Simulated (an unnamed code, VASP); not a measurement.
# InSb3N: VASP beside the unnamed code

Contents of INCAR:

```
PREC = Accurate
ENCUT = 600
EDIFF = 1E-6
ISMEAR = 0
SIGMA = 0.1
LREAL = False
LASPH = True
NELM = 100
ALGO = Normal
ISIF = 3
LWAVE = False
LCHARG = False
GGA = PE
IBRION = 2
NSW = 100
EDIFFG = -0.05
```

KPOINTS

```
Automatic mesh
0
Gamma
  6 6 6
```

POSCAR

```
InSb3N
1.0
    3.9904599170      0.0000000000      0.0000000000
    0.0000000000      3.9904599170      0.0000000000
    0.0000000000      0.0000000000      3.9904599170
In Sb N
1 3 1
Direct
    0.0000000000      0.0000000000      0.0000000000
    0.5000000000      0.5000000000      0.0000000000
    0.0000000000      0.5000000000      0.5000000000
    0.5000000000      0.0000000000      0.5000000000
    0.5000000000      0.5000000000      0.5000000000
```

Input for the unnamed code:

```yaml
crystal:
  lattice:
    - [3.990459917, 0.0, 0.0]
    - [0.0, 3.990459917, 0.0]
    - [0.0, 0.0, 3.990459917]
  atoms:
    - { symbol: In, position: [0.0, 0.0, 0.0] }
    - { symbol: Sb, position: [0.5, 0.5, 0.0] }
    - { symbol: Sb, position: [0.0, 0.5, 0.5] }
    - { symbol: Sb, position: [0.5, 0.0, 0.5] }
    - { symbol: "N", position: [0.5, 0.5, 0.5] }
basis:
  ecutwfc: 420
kpoints:
  mp_grid: { grid: [6, 6, 6] }
hamiltonian:
  xc: pbe
scf:
  occupations: { method: gaussian, width: 0.1 }
output:
  forces: true
  stress: true
  eigenvalues: true
relax:
  adjacent_minimum: "off"
  f_tol: 0.05
  max_steps: 80
  cell: { stress_tol: 0.5 }
```

The cell comes from a database or a generator and needn't be the stable form of this composition.

Alike in both runs: task relaxation of cell and atoms; functional PBE; k mesh 6 × 6 × 6; occupations gaussian, width 0.1 eV; no spin polarisation.

|  | VASP | unnamed code |
| --- | --- | --- |
| version | VASP 6.6.1 | unnamed code |
| potentials or method | VASP PAW PBE potentials, release 64 (In_d, Sb, N) | scalar-relativistic, plane waves, PAW |
| plane-wave cutoff (eV) | 600 | 420 |
| valence electrons in the cell | 33 | 63 |

VASP gave:

| Item | Value |
| --- | --- |
| gap on the k mesh at the Fermi level, each at its own relaxed structure (eV) | none |
| relaxed volume (Å³/atom) | 22.44 |
| relaxed cell length with the largest relative difference (Å) | 4.823 |
| energy change over the relaxation (meV/atom) | -2762 |

Question: What did the unnamed code give for the same quantities?

Answer: gap on the k mesh at the Fermi level, each at its own relaxed structure (eV): none; relaxed volume (Å³/atom): 22.65; relaxed cell length with the largest relative difference (Å): 4.838; energy change over the relaxation (meV/atom): -2771.

A gap of «none» marks a metal or a gap that the smearing closes. The two sets of potentials don't hold the same shells in valence.

Caveats: the volume moved by over 15 %. The runs have no spin-orbit coupling, so splittings on Sb are missing.
